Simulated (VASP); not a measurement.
## BeSnP$_{2}$ in VASP 6.6.1, single-point calculation

INCAR

```
ISPIN = 2
PREC = Accurate
NBANDS = 14
LREAL = .FALSE.
LWAVE = .FALSE.
LASPH = .TRUE.
ISIF = 2
LCHARG = .FALSE.
GGA = PE
MAGMOM = 3 3 3 3
NELM = 120
NSW = 0
EDIFF = 1E-7
IBRION = -1
ISMEAR = 1
ENCUT = 520
SIGMA = 0.5
```

KPOINTS

```
KPOINTS created by Atomic Simulation Environment
0
Gamma
8 8 8
0 0 0
```

POSCAR

```
Be Sn P
 1.0000000000000000
     1.8229103849023853    1.0524578014152892    5.9857935294029305
    -1.8229103849023853    1.0524578014152892    5.9857935294029305
     0.0000000000000000   -2.1049156028805784    5.9857935293941393
 Be  Sn  P
   1   1   2
Cartesian
  1.8229103849023851  1.0524578014148902  6.1291102657468297
 -0.0000000000000000 -0.0000000000245763  8.8264323426947051
  0.0000000000000000 -0.0000000000179620  6.4510031266969046
  0.0000000000000000 -0.0000000000445630 16.0046638236145000
```

The recommended PBE PAW datasets give the neutral cell 26 valence electrons.

Command

```
mpirun -np 1 vasp_std
```

**Question.** How does this run end, and what does it give?

**Answer.** It converged. Results: pressure 16.6 GPa; largest force 0.32 eV/Å; magnetic moment of the cell 0.00 μB.

OSZICAR

```
N       E                     dE             d eps       ncg     rms          rms(c)
DAV:   1     0.205391469562E+03    0.20539E+03   -0.10072E+04  3640   0.171E+03
DAV:   2     0.163665116710E+02   -0.18902E+03   -0.18782E+03  3808   0.474E+02
DAV:   3    -0.568259650342E+01   -0.22049E+02   -0.21687E+02  4822   0.138E+02
DAV:   4    -0.633193487068E+01   -0.64934E+00   -0.64018E+00  4546   0.251E+01
DAV:   5    -0.636341676782E+01   -0.31482E-01   -0.31097E-01  5506   0.409E+00    0.217E+01
DAV:   6    -0.175328052365E+02   -0.11169E+02   -0.12483E+01  4258   0.233E+01    0.890E+00
DAV:   7    -0.183916828226E+02   -0.85888E+00   -0.15475E+00  4564   0.125E+01    0.434E+00
DAV:   8    -0.183930938837E+02   -0.14111E-02   -0.58585E-01  4992   0.503E+00    0.236E+00
DAV:   9    -0.183776161856E+02    0.15478E-01   -0.94496E-02  5014   0.215E+00    0.979E-01
DAV:  10    -0.183814568637E+02   -0.38407E-02   -0.14245E-02  4548   0.974E-01    0.372E-01
DAV:  11    -0.183820106251E+02   -0.55376E-03   -0.20520E-03  4888   0.377E-01    0.158E-01
DAV:  12    -0.183821258657E+02   -0.11524E-03   -0.30413E-04  4570   0.145E-01    0.630E-02
DAV:  13    -0.183821588776E+02   -0.33012E-04   -0.75541E-05  4672   0.724E-02    0.184E-02
DAV:  14    -0.183821714586E+02   -0.12581E-04   -0.13882E-05  4658   0.329E-02    0.114E-02
DAV:  15    -0.183821760363E+02   -0.45778E-05   -0.60715E-06  4868   0.204E-02    0.531E-03
DAV:  16    -0.183821769771E+02   -0.94077E-06   -0.11781E-06  4240   0.943E-03    0.243E-03
DAV:  17    -0.183821771268E+02   -0.14966E-06   -0.32114E-07  4108   0.438E-03    0.101E-03
DAV:  18    -0.183821771538E+02   -0.27073E-07   -0.63604E-08  2516   0.246E-03
   1 F= -.18382177E+02 E0= -.18387384E+02  d E =0.156198E-01  mag=    -0.0000
```

On sound settings PBE gives a gap of 0.36 eV on its mesh and a pressure of 16.6 GPa for the intended cell.

Cost: the VASP run behind this (4 atoms in its input) took 4.8 min (wall time) on one MPI rank of Intel Xeon Platinum 8488C. The host was shared with other jobs, which can slow a run.
